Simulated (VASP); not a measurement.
Wanted: the native input for a VASP 6.6.1 run.

```
Task                   : single point
Functional             : PBE
Potentials or basis    : VASP PAW PBE potentials, release 64 (P, Te, Pb_d)
Cutoff                 : 520 eV
k mesh                 : 4 × 4 × 2
Occupations            : fermi-dirac, width 0.05 eV
Spin                   : no spin polarisation
Dipole correction      : no
Further INCAR settings : ALGO = Normal; EDIFF = 1e-06; NBANDS = 34
```

The structure of TePPb lies in POSCAR:

```
TePPb
1.0
    0.0000000000      4.1907310000      0.0000001200
    4.1907310000      0.0000000000      0.0000001200
    2.0953657500      2.0953657500     -8.7013888800
P Te Pb
2 2 2
Direct
    0.4999338167      0.0051623795      0.0017180086
   -0.0032599124      0.4954993732      0.0011264936
    0.3096529846      0.3078669000      0.3816525293
    0.6890935120      0.6910251559      0.6200509183
    0.1150934833      0.1155996002      0.7697387302
    0.8861755676      0.8849836514      0.2287870638
```

The cell was built by a generator and needn't be a form met in nature.

The input as run:

INCAR

```
SYSTEM = TePPb
ALGO = Normal
EDIFF = 1E-6
ENCUT = 520
GGA = PE
ISIF = 2
ISMEAR = -1
LASPH = .TRUE.
LCHARG = .FALSE.
LREAL = .FALSE.
LWAVE = .FALSE.
NBANDS = 34
NELM = 80
PREC = Accurate
SIGMA = 0.05
```

KPOINTS

```
k-points
0
G
  4 4 2
  0 0 0
```

Potentials or basis: VASP PAW PBE potentials, release 64 (P, Te, Pb_d).

Launch:

```bash
$ cat potpaw_PBE.64/P/POTCAR potpaw_PBE.64/Te/POTCAR potpaw_PBE.64/Pb_d/POTCAR > POTCAR
$ mpirun -np 1 vasp_std > vasp.out
```

Results of the run:

```yaml
Pressure: 3.4 GPa
Largest_force: 0.939 eV/Å
Band_gap_on_the_k_mesh: none (metal or under the smearing width)
```

Caveat: the k mesh is coarse (spacing up to 0.39 Å⁻¹), so the values aren't converged.

Run time: 110 s on 1 thread of Intel(R) Xeon(R) Platinum 8488C (Sapphire Rapids) (shared host), peak memory 0.3 GiB.
